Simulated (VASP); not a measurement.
## Which face does Ca expose?

How do surface energy, work function and relaxation of Ca depend on the face?

Method: PBEsol; plane waves and PAW (Ca_pv), in VASP 6.6.1.

## Step 1: Starting point

The structure is cubic, space group Fm-3m (No. 225). Conventional cell: a = 5.580 Å, b = 5.580 Å, c = 5.580 Å, α = 90.00°, β = 90.00°, γ = 90.00°. Nearest to Ca lie 12 Ca at 3.95 Å.

## Step 2: The bulk reference, job relaxation, k-mesh 12×12×12

The bulk crystal is relaxed first, so that the slabs are cut at this functional's lattice.

INCAR

```
SYSTEM = Ca
PREC = Accurate
ENCUT = 420
EDIFF = 1E-06
NELM = 120
ISMEAR = 1
SIGMA = 0.15
LREAL = .FALSE.
ALGO = Normal
GGA = PS
NBANDS = 10
LORBIT = 11
LWAVE = .FALSE.
LCHARG = .FALSE.
KPAR = 4
IBRION = 2
NSW = 30
ISIF = 3
EDIFFG = -0.01
POTIM = 0.4
```

POSCAR

```
Ca
1.0
    0.0000000000      2.7900000000      2.7900000000
    2.7900000000      0.0000000000      2.7900000000
    2.7900000000      2.7900000000      0.0000000000
Ca
1
Direct
    0.0000000000      0.0000000000      0.0000000000
```

KPOINTS

```
Automatic mesh
0
Gamma
12 12 12
0 0 0
```

Potentials, in the order of the species: Ca_pv (PBE family, release 64).

The run is started by

```sh
$ mpirun -np 4 vasp_std
```

The program printed:

```text
[banner, memory and clock lines left out]
running    4 mpi-ranks, on    1 nodes
 distrk:  each k-point on    1 cores,    4 groups
 distr:  one band on    1 cores,    1 groups

 POSCAR found type information on POSCAR Ca
 POSCAR found :  1 types and       1 ions
|                                                                             |
|               ----> ADVICE to this user running VASP <----                  |
|                                                                             |
|     You enforced a specific xc type in the INCAR file but a different       |
|     [... a line on the potential file left out ...]
|     I HOPE YOU KNOW WHAT YOU ARE DOING!                                     |
|                                                                             |

 LDA part: xc-table for (Slater+PW92), standard interpolation
 POSCAR, INCAR and KPOINTS ok, starting setup
 FFT: planning ... GRIDC
 FFT: planning ... GRID_SOFT
 FFT: planning ... GRID
 WAVECAR not read
 entering main loop
       N       E                     dE             d eps       ncg     rms          rms(c)
DAV:   1     0.335639342966E+02    0.33564E+02   -0.31998E+03  1468   0.847E+02
DAV:   2     0.423554925713E-01   -0.33522E+02   -0.33346E+02  1444   0.175E+02
DAV:   3    -0.205033019723E+01   -0.20927E+01   -0.20790E+01  1692   0.424E+01
DAV:   4    -0.209970308004E+01   -0.49373E-01   -0.49344E-01  2050   0.657E+00
DAV:   5    -0.210121828698E+01   -0.15152E-02   -0.15149E-02  2208   0.906E-01    0.668E-01
DAV:   6    -0.210725430010E+01   -0.60360E-02   -0.32019E-03  1900   0.935E-01    0.396E-01
DAV:   7    -0.211093364495E+01   -0.36793E-02   -0.42655E-03  1688   0.106E+00    0.354E-02
DAV:   8    -0.211088882161E+01    0.44823E-04   -0.21459E-04  1764   0.230E-01    0.696E-03
DAV:   9    -0.211089433497E+01   -0.55134E-05   -0.72140E-06  2204   0.217E-02    0.331E-03
DAV:  10    -0.211089605648E+01   -0.17215E-05   -0.68843E-07  1664   0.137E-02    0.109E-03
DAV:  11    -0.211089629648E+01   -0.24000E-06   -0.25430E-08   962   0.179E-03
   1 F= -.21108963E+01 E0= -.21100698E+01  d E =-.211090E+01
 curvature:   0.00 expect dE= 0.000E+00 dE for cont linesearch  0.000E+00
 trial: gam= 0.00000 g(F)=  0.446E-63 g(S)=  0.102E-01 ort = 0.000E+00 (trialstep = 0.100E+01)
 search vector abs. value=  0.102E-01
 bond charge predicted
       N       E                     dE             d eps       ncg     rms          rms(c)
DAV:   1    -0.215859719126E+01   -0.47701E-01   -0.12930E+00  1524   0.207E+01    0.102E+00
DAV:   2    -0.212810401750E+01    0.30493E-01   -0.41931E-02  1558   0.356E+00    0.508E-01
DAV:   3    -0.211876086958E+01    0.93431E-02   -0.25470E-02  1822   0.276E+00    0.443E-02
DAV:   4    -0.211862715486E+01    0.13371E-03   -0.56174E-04  1690   0.369E-01    0.226E-02
DAV:   5    -0.211862889487E+01   -0.17400E-05   -0.35786E-05  2264   0.499E-02    0.961E-03
DAV:   6    -0.211862889693E+01   -0.20641E-08   -0.92401E-07  1484   0.942E-03
   2 F= -.21186289E+01 E0= -.21176823E+01  d E =-.773260E-02
[...]
3 F= -.21208896E+01 E0= -.21198664E+01  d E =-.999329E-02
 curvature:  -0.88 expect dE=-0.176E-03 dE for cont linesearch -0.176E-03
 ZBRENT: extrapolating
 opt :   1.9302  next Energy=    -2.121082 (dE=-0.102E-01)
 bond charge predicted
       N       E                     dE             d eps       ncg     rms          rms(c)
DAV:   1    -0.212416271772E+01   -0.32729E-02   -0.10051E-01  1530   0.593E+00    0.281E-01
DAV:   2    -0.212183400627E+01    0.23287E-02   -0.32769E-03  1572   0.997E-01    0.139E-01
DAV:   3    -0.212114250514E+01    0.69150E-03   -0.18727E-03  1792   0.742E-01    0.130E-02
DAV:   4    -0.212113543499E+01    0.70702E-05   -0.52316E-05  1670   0.115E-01    0.474E-03
DAV:   5    -0.212113525041E+01    0.18458E-06   -0.31865E-06  2168   0.254E-02
   4 F= -.21211353E+01 E0= -.21200827E+01  d E =-.102390E-01
 curvature:  -0.97 expect dE=-0.372E-05 dE for cont linesearch -0.372E-05
 trial: gam=-0.01905 g(F)=  0.000E+00 g(S)=  0.384E-05 ort = 0.197E-03 (trialstep = 0.119E+01)
 search vector abs. value=  0.155E-08
 reached required accuracy - stopping structural energy minimisation
```

Run time: 37 s. Hardware: 4 MPI ranks of AMD EPYC 7R43, shared host; peak memory 0.62 GiB; 2.4 min of CPU time.

Lines that name or quote the potential files are left out of all logs, and their timing lines are given in words.

Parts of OUTCAR (step 2):

```text
ion  position               nearest neighbor table
   1  0.000  0.000  0.000-

  LATTYP: Found a face centered cubic cell.
 ALAT       =     5.5800000000

 Subroutine GETGRP returns: Found 48 space group operations
 (whereof 48 operations were pure point group operations)

The static configuration has the point symmetry O_h .

 Found     72 irreducible k-points:

   k-points           NKPTS =     72   k-points in BZ     NKDIM =     72   number of bands    NBANDS=     10

   dimension x,y,z NGX =    28 NGY =   28 NGZ =   28
   dimension x,y,z NGXF=    56 NGYF=   56 NGZF=   56

   ENCUT  =  420.0 eV  30.87 Ry    5.56 a.u.   6.59  6.59  6.59*2*pi/ulx,y,z

   NELECT =       8.0000    total number of electrons

 k-points in reciprocal lattice and weights: Automatic mesh
   0.00000000  0.00000000  0.00000000       0.001
   0.08333333  0.00000000  0.00000000       0.005
   0.16666667  0.00000000  0.00000000       0.005
   0.25000000  0.00000000  0.00000000       0.005
   0.33333333  0.00000000  0.00000000       0.005
   0.41666667  0.00000000  0.00000000       0.005
   0.50000000  0.00000000  0.00000000       0.002
   0.08333333  0.08333333  0.00000000       0.003
   0.16666667  0.08333333  0.00000000       0.014
[...]
-0.33333333  0.50000000  0.16666667       0.007
  -0.25000000  0.50000000  0.25000000       0.003

 average (electrostatic) potential at core
       1 -49.3540

 E-fermi :   2.2915

 k-point     1 :       0.0000    0.0000    0.0000
  band No.  band energies     occupation
      1     -20.4153      2.00000
      2     -20.4153      2.00000
      3     -20.4153      2.00000
      4      -1.8101      2.00000
      5       4.6861     -0.00000
      6       4.6861     -0.00000
      7       4.6861     -0.00000
      8       5.8190      0.00000
      9       5.8190      0.00000
    ...

 k-point     2 :       0.0833    0.0000    0.0000
  band No.  band energies     occupation
      1     -20.4264      2.00000
      2     -20.4168      2.00000
      3     -20.4168      2.00000
      4      -1.6875      2.00000
      5       4.5518     -0.00000
      6       4.7333     -0.00000
      7       4.7333     -0.00000
      8       5.7775      0.00000
      9       5.7775      0.00000
    ...

 k-point     3 :       0.1667    0.0000    0.0000
  band No.  band energies     occupation
      1     -20.4567      2.00000
      2     -20.4209      2.00000
      3     -20.4209      2.00000
      4      -1.3284      2.00000
      5       4.2023     -0.00000
      6       4.8261     -0.00000
      7       4.8261     -0.00000
      8       5.7228      0.00000
      9       5.7228      0.00000
    ...

  Total       -0.0057559     -0.0057559     -0.0057559      0.0000000      0.0000000      0.0000000
  in kB       -0.2270194     -0.2270194     -0.2270194      0.0000000      0.0000000      0.0000000
  external PRESSURE =      -0.2270194 kB  Pullay stress =       0.0000000 kB

  energy-cutoff  :      420.00
  volume of cell :       40.62
      direct lattice vectors                 reciprocal lattice vectors
     0.000000000  2.728418961  2.728418961    -0.183256313  0.183256313  0.183256313
     2.728418961 -0.000000000  2.728418961     0.183256313 -0.183256313  0.183256313
     2.728418961  2.728418961  0.000000000     0.183256313  0.183256313 -0.183256313

 POSITION                                       TOTAL-FORCE (eV/Angst)
 -----------------------------------------------------------------------------------
      0.00000      0.00000      0.00000         0.000000      0.000000      0.000000
 -----------------------------------------------------------------------------------
    total drift:                               -0.000000     -0.000000     -0.000000

  FREE ENERGIE OF THE ION-ELECTRON SYSTEM (eV)
  ---------------------------------------------------
  free  energy   TOTEN  =        -2.1211352504 eV

  energy  without entropy=       -2.1179776316  energy(sigma->0) =       -2.12008271

 reached required accuracy - stopping structural energy minimisation

 total charge
# of ion       s       p       d       tot
------------------------------------------
    1        0.325   6.115   0.266   6.707

[... 3 further parts left out ...]
```

CONTCAR:

```
Ca
   1.00000000000000
     0.0000000000000000    2.7284189613378853    2.7284189613378853
     2.7284189613378853   -0.0000000000000000    2.7284189613378853
     2.7284189613378853    2.7284189613378853    0.0000000000000000
  Ca
     1
Direct
     0.0000000000000000    0.0000000000000000    0.0000000000000000
```

The PAW data sets were made with PBE, which is usual practice but a small mismatch for other functionals. The run keeps the 48 symmetry operations of its start, so it cannot find a distortion of lower symmetry.

Step by step:

```
step  energy less that of the first step (eV)  largest force (eV/Å)  pressure (GPa)  volume (Å³)
   1                                   0.0000                0.0000           -1.09        43.44
   2                                  -0.0077                0.0000           -0.54        41.96
   3                                  -0.0100                0.0000           -0.16        41.01
   4                                  -0.0102                0.0000           -0.02        40.62
```

```
conventional cell, symmetrised  before  after  change
                         a (Å)   5.580  5.457  -2.2 %
                         b (Å)   5.580  5.457  -2.2 %
                         c (Å)   5.580  5.457  -2.2 %
              volume (Å³/atom)   43.44  40.62  -6.5 %
```

Final coordinates:

```
Ca
1.0
     0.00000    2.72842    2.72842
     2.72842    0.00000    2.72842
     2.72842    2.72842    0.00000
Ca
1
Direct
  0.00000 0.00000 0.00000
```

Numbers from this step:

```yaml
electronic_cycles: 28
electrons: 8
free_energy_toten: -2.121 eV
energy_at_zero_smearing: -2.120 eV
fermi_energy: 2.292 eV
metallic: yes
```

The run ended after 4 ionic steps, 0.010 eV below its first step, once forces and stress met EDIFFG = -0.01.

Energy at zero smearing: -2.12008 eV.

## Step 3: The bulk reference, job self-consistent run, k-mesh 15×15×15

INCAR

```
SYSTEM = Ca
PREC = Normal
ENCUT = 320
EDIFF = 1E-06
NELM = 120
ISMEAR = 1
SIGMA = 0.15
LREAL = .FALSE.
ALGO = Fast
GGA = PS
NBANDS = 10
LORBIT = 11
LWAVE = .FALSE.
LCHARG = .FALSE.
KPAR = 4
```

POSCAR

```
Ca
1.0
    0.0000000000      2.7284189613      2.7284189613
    2.7284189613      0.0000000000      2.7284189613
    2.7284189613      2.7284189613      0.0000000000
Ca
1
Direct
    0.0000000000      0.0000000000      0.0000000000
```

KPOINTS

```
Automatic mesh
0
Gamma
15 15 15
0 0 0
```

The run is started by

```sh
$ mpirun -np 4 vasp_std
```

The program printed:

```text
[banner, memory and clock lines left out]
running    4 mpi-ranks, on    1 nodes
 distrk:  each k-point on    1 cores,    4 groups
 distr:  one band on    1 cores,    1 groups

 POSCAR found type information on POSCAR Ca
 POSCAR found :  1 types and       1 ions
 [... a notice as in an earlier step ...]

 LDA part: xc-table for (Slater+PW92), standard interpolation
 POSCAR, INCAR and KPOINTS ok, starting setup
 FFT: planning ... GRIDC
 FFT: planning ... GRID_SOFT
 FFT: planning ... GRID
 WAVECAR not read
 entering main loop
       N       E                     dE             d eps       ncg     rms          rms(c)
DAV:   1     0.285259025073E+02    0.28526E+02   -0.28257E+03  2454   0.760E+02
DAV:   2    -0.472936989757E+00   -0.28999E+02   -0.28787E+02  2452   0.158E+02
DAV:   3    -0.207658850569E+01   -0.16037E+01   -0.15961E+01  2858   0.372E+01
DAV:   4    -0.211242726709E+01   -0.35839E-01   -0.35812E-01  3386   0.554E+00
DAV:   5    -0.211332788958E+01   -0.90062E-03   -0.89975E-03  3608   0.708E-01    0.682E-01
RMM:   6    -0.211871078248E+01   -0.53829E-02   -0.32409E-03  3081   0.863E-01    0.401E-01
RMM:   7    -0.212210682363E+01   -0.33960E-02   -0.52936E-03  3177   0.109E+00    0.386E-02
RMM:   8    -0.212208588756E+01    0.20936E-04   -0.62440E-04  3387   0.319E-01    0.972E-03
RMM:   9    -0.212211178450E+01   -0.25897E-04   -0.19591E-04  3711   0.148E-01    0.632E-03
RMM:  10    -0.212211547648E+01   -0.36920E-05   -0.11638E-05  3496   0.387E-02    0.276E-03
RMM:  11    -0.212211632624E+01   -0.84976E-06   -0.37766E-06  3587   0.241E-02
   1 F= -.21221163E+01 E0= -.21215900E+01  d E =-.157913E-02
```

The job ended after 8.4 s (4 MPI ranks; peak memory 0.41 GiB).

OUTCAR, selected parts (step 3):

```text
  LATTYP: Found a face centered cubic cell.
 ALAT       =     5.4568379226

The static configuration has the point symmetry O_h .

 Found    120 irreducible k-points:

   k-points           NKPTS =    120   k-points in BZ     NKDIM =    120   number of bands    NBANDS=     10

   dimension x,y,z NGX =    18 NGY =   18 NGZ =   18
   dimension x,y,z NGXF=    36 NGYF=   36 NGZF=   36

   ENCUT  =  320.0 eV  23.52 Ry    4.85 a.u.   5.63  5.63  5.63*2*pi/ulx,y,z

   NELECT =       8.0000    total number of electrons

 E-fermi :   2.2917

 k-point     1 :       0.0000    0.0000    0.0000
  band No.  band energies     occupation
      1     -20.4156      2.00000
      2     -20.4156      2.00000
      3     -20.4156      2.00000
      4      -1.8099      2.00000
      5       4.6859     -0.00000
      6       4.6859     -0.00000
      7       4.6859     -0.00000
      8       5.8186      0.00000
      9       5.8186      0.00000
    ...

 k-point     2 :       0.0667    0.0000    0.0000
  band No.  band energies     occupation
      1     -20.4227      2.00000
      2     -20.4165      2.00000
      3     -20.4165      2.00000
      4      -1.7313      2.00000
      5       4.5987     -0.00000
      6       4.7170     -0.00000
      7       4.7170     -0.00000
      8       5.7907      0.00000
      9       5.7907      0.00000
    ...

  Total       -0.0119962     -0.0119962     -0.0119962      0.0000000      0.0000000      0.0000000
  in kB       -0.4731433     -0.4731433     -0.4731433      0.0000000      0.0000000      0.0000000
  external PRESSURE =      -0.4731433 kB  Pullay stress =       0.0000000 kB

  energy-cutoff  :      320.00
  volume of cell :       40.62
      direct lattice vectors                 reciprocal lattice vectors
     0.000000000  2.728418961  2.728418961    -0.183256313  0.183256313  0.183256313
     2.728418961  0.000000000  2.728418961     0.183256313 -0.183256313  0.183256313
     2.728418961  2.728418961  0.000000000     0.183256313  0.183256313 -0.183256313

 POSITION                                       TOTAL-FORCE (eV/Angst)
 -----------------------------------------------------------------------------------
      0.00000      0.00000      0.00000        -0.000000     -0.000000     -0.000000
 -----------------------------------------------------------------------------------
    total drift:                               -0.000000     -0.000000      0.000000

  FREE ENERGIE OF THE ION-ELECTRON SYSTEM (eV)
  ---------------------------------------------------
  free  energy   TOTEN  =        -2.1221163262 eV

  energy  without entropy=       -2.1205371979  energy(sigma->0) =       -2.12158995

 total charge
# of ion       s       p       d       tot
------------------------------------------
    1        0.326   6.115   0.266   6.706

[... 2 parts as in an earlier step ...]

[... 6 further parts left out ...]
```

Numbers from this step:

* electronic cycles: 11
* free energy (TOTEN): -2.122 eV
* energy at zero smearing: -2.122 eV

Energy at zero smearing: -2.12159 eV.

The run ends at a pressure of -0.05 GPa.

(Continued in part 2 of 4.)

[Lines on the potential files, build, host, timing and source positions are cut from VASP's logs without a mark.]

[Logs are printed without paths, hosts, clocks, repeated set-up lines and the standing remarks that a program may print on its own settings, such as how far it seeks lower states.]

[Hosts, paths, dates, database ids (printed as entryN), source tags and the programs' standing remarks are cut or masked in the printed files.]

[Runs that stopped without an error message from VASP are left out.]

[In band tables of VASP the shares of atoms and orbitals are scaled to a sum of 1 inside the atoms' spheres.]
